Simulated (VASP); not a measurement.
```
CELL_PARAMETERS angstrom
      2.31397    -4.00792     0.00000
      2.31397     4.00792     0.00000
      0.00000     0.00000     7.26840
ATOMIC_POSITIONS crystal
  Pb 0.00000 0.00000 0.00000
  I  0.33333 0.66667 0.25619
  I  0.66667 0.33333 0.74381
```

Method: r2SCAN meta-GGA, VASP's PBE PAW potentials (set 64) (plane waves; VASP). Run with 520 eV cut-off, 6×6×4 Γ-centred mesh, tetrahedra with Blöchl corrections, potentials Pb_d I.

The cores are frozen, which limits the accuracy of field gradients.

### Question
Give the principal components of the electric field gradient (V/Å²) and the asymmetry η at each nucleus.

### Answer

```tsv
atom	Vxx	Vyy	Vzz	η
Pb1	-10.5	-10.5	21.0	0.00
I2	2.0	1.9	-3.9	0.00
I3	2.0	1.9	-3.9	0.00
```

The compound is PbI2 in the 1T layered structure. It was relaxed first, which changed the volume by +7 %.
